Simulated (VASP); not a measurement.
All values below come from rev-vdW-DF2, VASP's PBE PAW potentials (set 64) (plane waves; VASP).

VASP ran on this input.

**KPOINTS**
```
K-points
0
Gamma
  13 13 13
0 0 0
```

**POSCAR**
```
Eu
2.1625550
 -0.9999999496   0.9999999496   0.9999999496
  0.9999999496  -0.9999999496   0.9999999496
  0.9999999496   0.9999999496  -0.9999999496
Eu
1
direct
  0.0000000000   0.0000000000   0.0000000000
```

### INCAR
```
AGGAC = 0.0
LREAL = .FALSE.
ZAB_VDW = -1.8867
LASPH = .TRUE.   # aspherical one-centre terms
LORBIT = 11   # lm-projected
GGA = MK
EDIFF = 1E-7
NELM = 100   # most electronic steps
ALGO = Normal
SYSTEM = Eu
LMAXMIX = 6   # l cut-off of mixed one-centre charges
LUSE_VDW = .TRUE.
ENCUT = 520
LCHARG = .TRUE.
ISMEAR = -5   # tetrahedra, Bloechl
PREC = Accurate
ISIF = 2
LWAVE = .FALSE.
PARAM1 = 0.1234568
NEDOS = 601
PARAM2 = 0.7114
```

POTCAR, in this order: Eu_2 (PBE.64 set). Program: vasp_std.

The run wrote:

File OSZICAR:
```
       N       E                     dE             d eps       ncg     rms          rms(c)
DAV:   1     0.118796860184E+02    0.11880E+02   -0.38336E+03  1368   0.828E+02
DAV:   2     0.539534979766E+00   -0.11340E+02   -0.11268E+02  1880   0.106E+02
DAV:   3     0.350863249303E+00   -0.18867E+00   -0.17799E+00  1800   0.997E+00
DAV:   4     0.349290104332E+00   -0.15731E-02   -0.15661E-02  2176   0.134E+00
DAV:   5     0.349284384045E+00   -0.57203E-05   -0.55798E-05  1832   0.573E-02    0.726E+00
DAV:   6     0.333714305859E+00   -0.15570E-01   -0.17673E-03  2208   0.419E-01    0.433E+00
DAV:   7     0.324397463064E+00   -0.93168E-02   -0.46403E-03  2144   0.635E-01    0.619E-02
DAV:   8     0.324288137677E+00   -0.10933E-03   -0.15932E-04  2224   0.961E-02    0.147E-02
DAV:   9     0.324262345798E+00   -0.25792E-04   -0.16284E-05  1784   0.278E-02    0.678E-03
DAV:  10     0.324256312762E+00   -0.60330E-05   -0.32926E-06  2040   0.131E-02    0.114E-03
DAV:  11     0.324256079772E+00   -0.23299E-06   -0.53993E-08  1320   0.207E-03    0.474E-04
DAV:  12     0.324255843161E+00   -0.23661E-06   -0.58828E-09   872   0.859E-04    0.125E-04
DAV:  13     0.324255866245E+00    0.23084E-07   -0.99642E-10   744   0.370E-04
   1 F= 0.32425587E+00 E0= 0.32425587E+00  d E =0.000000E+00
```

### OUTCAR
```
------------------------ aborting loop because EDIFF is reached ----------------------------------------
  FORCE on cell =-STRESS in cart. coord.  units (eV):
  Direction    XX          YY          ZZ          XY          YZ          ZX
  --------------------------------------------------------------------------------------
  Total        0.0458032      0.0458032      0.0458032      0.0000000      0.0000000      0.0000000
  in kB        1.8140304      1.8140304      1.8140304      0.0000000      0.0000000      0.0000000
  external PRESSURE =       1.8140304 kB  Pullay stress =       0.0000000 kB
  volume of cell :       40.45
      direct lattice vectors                 reciprocal lattice vectors
    -2.162554891  2.162554891  2.162554891     0.000000000  0.231208004  0.231208004
     2.162554891 -2.162554891  2.162554891     0.231208004  0.000000000  0.231208004
     2.162554891  2.162554891 -2.162554891     0.231208004  0.231208004  0.000000000
 POSITION                                       TOTAL-FORCE (eV/Angst)
 -----------------------------------------------------------------------------------
      0.00000      0.00000      0.00000         0.000000      0.000000      0.000000
 -----------------------------------------------------------------------------------
    total drift:                                0.000000      0.000000      0.000000
  FREE ENERGIE OF THE ION-ELECTRON SYSTEM (eV)
  ---------------------------------------------------
  free  energy   TOTEN  =         0.3242558662 eV

  energy  without entropy=        0.3242558662  energy(sigma->0) =        0.32425587

 total charge

# of ion       s       p       d       tot
------------------------------------------
    1        0.479   6.298   0.537   7.314
```
(Selected blocks of OUTCAR.)

The 4f electrons are frozen in the core of the lanthanide potential, so the 4f levels and their magnetism are missing. For a metal the tetrahedron method with Blöchl corrections gives inexact stress and forces.

The compound is Eu in the bcc structure. It was relaxed first, which changed the volume by -16 %.
